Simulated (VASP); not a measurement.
Given:

```yaml
crystal:
  lattice:
    - [1.37794, 0.79555, 4.62447]
    - [-1.37794, 0.79555, 4.62447]
    - [0.00000, -1.59110, 4.62447]
  atoms:
    - { symbol: Ag, position: [0.00000, 0.00000, 0.00000] }
    - { symbol: Pt, position: [0.50000, 0.50000, 0.50000] }
```

Calculation: LDA (Ceperley-Alder, Perdew-Zunger), VASP's LDA PAW potentials (set 64) (plane waves; VASP). Numerical set-up: 400 eV cut-off, 17×17×17 Γ-centred mesh, tetrahedra with Blöchl corrections, potentials Ag Pt.

The job: AgPt (space group R-3m), 2 atoms, LDA, static run, 400 eV, 17×17×17 Γ-centred mesh. Roughly how much core time does it take on a busy server core?

About 9 core-minutes (one run on a shared machine, a rough figure). It had 489 irreducible k-points, 14 bands, up to 571 plane waves and 14 electronic steps.

The structure comes from a computed database's AgPt entry (R-3m); how it stands against other phases isn't given here. It was relaxed first, which changed the volume by -5 %.
